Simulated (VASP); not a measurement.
**LaP (strained rocksalt), r²SCAN single-point calculation: the unnamed code's output and VASP's**

```xyz
2
Lattice="0.0000 2.9806 2.9806 2.9806 0.0000 2.9806 2.9806 2.9806 0.0000" Properties=species:S:1:pos:R:3 pbc="T T T"
La    0.0000    0.0000    0.0000
P     2.9806    2.9806    2.9806
```

The unnamed code printed

```
SCF 1 converged in 7 iterations: F = -7027.444217 eV  dr2 = 2.29e-8
  greatest PAW one-centre occupation: 0.967 electrons in one spin orbital (limit 2), on the La atom at site 0 (counted from 0), in its partial waves of l = 0
NSCF: frozen V_eff on 6 k-points
SCF converged after 7 iterations
Free energy (F): -7027.444217 eV
Harris-Foulkes:  -7027.444217 eV  (|F-HF|=2.37e-9)
Internal energy: -7027.443921 eV  (E = F + TS)
E sigma→0 (E₀):  -7027.444069 eV
Entropy (-TS):   -0.000295 eV (-0.148 meV/atom)
Fermi energy:    9.386604 eV
--- Per-component energies (eV) ---
  E_band       = -38.443915
  E_kinetic    = 263.202639
  E_local      = -376.810809  (includes V_loc(G=0)·N_el)
  E_nonlocal   = 127.975899
  E_hartree    = 117.111712
  E_xc         = -191.883712
  E_vxc        = -226.787008  (∫ρ·V_xc dr)
  E_paw        = -6013.777729  (= ΣΔE_a)
  E_vpaw       = -71.083600  (= ΣTr[D̂ρ^β])
  E_aug_tail   = 0.000001  (compensation charges beyond the density's cutoff)
  E_vtau       = 10.836507  (kinetic-family band-sum trace: ∫τ·v_τ [+ j·A + Jᵃ·Aᵃ] dr)
  E_ewald      = -953.239593
  E_core_change = -0.022330  (= ΣΔE_core)
  E_smearing   = -0.000295  (= −TS)
  E_closure    = -0.000000  (closes the sum)
  Σ components = -7027.444217   (vs F -7027.444217, Δ=0.00e0)
--- Forces (eV/Å), atoms counted from 1 ---
  atom   1  La    -0.00000000     0.00000000     0.00000000
  atom   2  P      0.00000000     0.00000000     0.00000000
  max |Σ_I F_I| component: 2.43e-30 eV/Å
--- Stress (GPa, compression-positive) ---
        4.667294       0.000000      -0.000000
        0.000000       4.667294      -0.000000
       -0.000000       0.000000       4.667294
  P = ⅓ Tr σ = 4.6673 GPa (46.673 kbar)
--- Band table (eV; the first three rows and the last of 29) ---
  k-point 0: bands = ["-23.3683", "-6.4592", "-6.4592", "-6.4592", "-0.3233", "9.4019", "9.4019", "9.4019", "11.3594", "11.3594", "11.3594", "12.2092"]
  k-point 1: bands = ["-23.3595", "-6.5955", "-6.4671", "-6.4671", "-0.0867", "8.7265", "8.9322", "8.9322", "11.4042", "11.5935", "11.5935", "12.5752"]
  k-point 2: bands = ["-23.3379", "-6.8966", "-6.4860", "-6.4860", "0.4838", "7.5264", "8.1854", "8.1854", "11.6003", "12.1243", "12.1243", "12.8816"]
  k-point 28: bands = ["-23.2880", "-6.8611", "-6.8611", "-6.7592", "0.4925", "7.5149", "8.3414", "8.3414", "11.9278", "11.9278", "12.9200", "12.9200"]
```

Datasets and cutoffs are each program's own. VASP's cell holds 16 valence electrons and the unnamed code's 16. The unnamed code's stress includes a Pulay correction; VASP's doesn't.

Problem. What does VASP give for the same cell and level of theory?

Solution. gap between bands v and c -0.03 eV (bands overlap: a metal); least direct gap 0.18 eV; pressure 4.4 GPa.

From OUTCAR

```
k-points           NKPTS =     29   k-points in BZ     NKDIM =     29   number of bands    NBANDS=     15

   NELECT =      16.0000    total number of electrons

   dimension x,y,z NGX =    32 NGY =   32 NGZ =   32
   dimension x,y,z NGXF=    64 NGYF=   64 NGZF=   64

  energy-cutoff  :      520.00
  volume of cell :       52.96
      direct lattice vectors                 reciprocal lattice vectors
     0.000000000  2.980643898  2.980643898    -0.167748989  0.167748989  0.167748989
     2.980643898  0.000000000  2.980643898     0.167748989 -0.167748989  0.167748989
     2.980643898  2.980643898  0.000000000     0.167748989  0.167748989 -0.167748989

 k-points in reciprocal lattice and weights: KPOINTS created by Atomic Simulation Env
   0.00000000  0.00000000  0.00000000       0.002
   0.12500000  0.00000000  0.00000000       0.016
   0.25000000  0.00000000  0.00000000       0.016
   0.37500000  0.00000000  0.00000000       0.016
   0.50000000  0.00000000  0.00000000       0.008
   0.12500000  0.12500000  0.00000000       0.012
   0.25000000  0.12500000  0.00000000       0.047
   0.37500000  0.12500000  0.00000000       0.047
   ...

 E-fermi :   6.8015

 k-point     1 :       0.0000    0.0000    0.0000
  band No.  band energies     occupation
      1     -26.0008      2.00000
      2      -9.0868      2.00000
      3      -9.0868      2.00000
      4      -9.0868      2.00000
      5      -2.9172      2.00000
      6       6.8155      0.66319
      7       6.8155      0.66318
      8       6.8155      0.66318
      9       8.7758      0.00000
     10       8.7758      0.00000
     11       8.7758      0.00000
     12       9.6278      0.00000
     13       9.6278      0.00000
     14       9.9743      0.00000
     15      10.6340      0.00000

 k-point     2 :       0.1250    0.0000    0.0000
  band No.  band energies     occupation
      1     -25.9920      2.00000
      2      -9.2218      2.00000
      3      -9.0947      2.00000
      4      -9.0947      2.00000
      5      -2.6824      2.00000
      6       6.1379      2.00000
      7       6.3454      2.00000
      8       6.3454      2.00000
      9       8.8269      0.00000
     10       9.0124      0.00000
     11       9.0124      0.00000
     12      10.0102      0.00000
     13      10.0102      0.00000
     14      10.1795      0.00000
     15      10.6363      0.00000

 k-point     3 :       0.2500    0.0000    0.0000
  band No.  band energies     occupation
      1     -25.9707      2.00000
      2      -9.5201      2.00000
      3      -9.1136      2.00000
      4      -9.1136      2.00000
      5      -2.1158      2.00000
      6       4.9364      2.00000
      7       5.5989      2.00000
      8       5.5989      2.00000
      9       9.0289      0.00000
     10       9.5538      0.00000
     11       9.5538      0.00000
     12      10.3402      0.00000
     13      10.3402      0.00000
     14      10.4308      0.00000
     15      10.6418      0.00000

 k-point     4 :       0.3750    0.0000    0.0000
  band No.  band energies     occupation
      1     -25.9492      2.00000
      2      -9.7886      2.00000
      3      -9.1323      2.00000
      4      -9.1323      2.00000
      5      -1.5213      2.00000
      6       3.9485      2.00000
      7       5.0712      2.00000
      8       5.0712      2.00000
      9       9.4700      0.00000
     10      10.0048      0.00000
     11      10.0048      0.00000
     12      10.4349      0.00000
     13      10.4349      0.00000
     14      10.5404      0.00000
     15      10.6473      0.00000

 k-point     5 :       0.5000    0.0000    0.0000
  band No.  band energies     occupation
      1     -25.9403      2.00000
      2      -9.8928      2.00000
      3      -9.1400      2.00000
      4      -9.1400      2.00000
      5      -1.2547      2.00000
      6       3.5549      2.00000
      7       4.8866      2.00000
      8       4.8866      2.00000
      9       9.7592      0.00000
     10      10.1262      0.00000
     11      10.1262      0.00000
     12      10.4566      0.00000
     13      10.4566      0.00000
     14      10.5673      0.00000
     15      10.6495      0.00000

 k-point     6 :       0.1250    0.1250    0.0000
  band No.  band energies     occupation
      1     -25.9892      2.00000
      2      -9.2152      2.00000
      3      -9.1203      2.00000
      4      -9.1203      2.00000
      5      -2.6343      2.00000
      6       5.5726      2.00000
      7       6.6114      1.99985
      8       6.6114      1.99985
      9       8.2926      0.00000
     10       9.3580      0.00000
     11       9.3580      0.00000
     12       9.7336      0.00000
     13      10.1370      0.00000
     14      10.2006      0.00000
     15      10.6520      0.00000

 ...

  Total        1.4637293      1.4637293      1.4637293      0.0000000      0.0000000     -0.0000000
  in kB       44.2803542     44.2803542     44.2803542      0.0000000      0.0000000     -0.0000000
  external PRESSURE =      44.2803542 kB  Pullay stress =       0.0000000 kB

 POSITION                                       TOTAL-FORCE (eV/Angst)
 -----------------------------------------------------------------------------------
      0.00000      0.00000      0.00000         0.000000      0.000000     -0.000000
      2.98064      2.98064      2.98064        -0.000000      0.000000      0.000000
 -----------------------------------------------------------------------------------
    total drift:                               -0.000000     -0.000000      0.000000

  FREE ENERGIE OF THE ION-ELECTRON SYSTEM (eV)
  ---------------------------------------------------
  free  energy   TOTEN  =       -42.3393095750 eV

  energy  without entropy=      -42.3390101627  energy(sigma->0) =      -42.33915987
```

Cost: the r2SCAN single point behind this (2 atoms in its input) needed 43 s on one MPI rank of Intel Xeon 6975P-C. Launch command: `mpirun -np 1 vasp_std`. The host was shared with other jobs, which can slow a run.
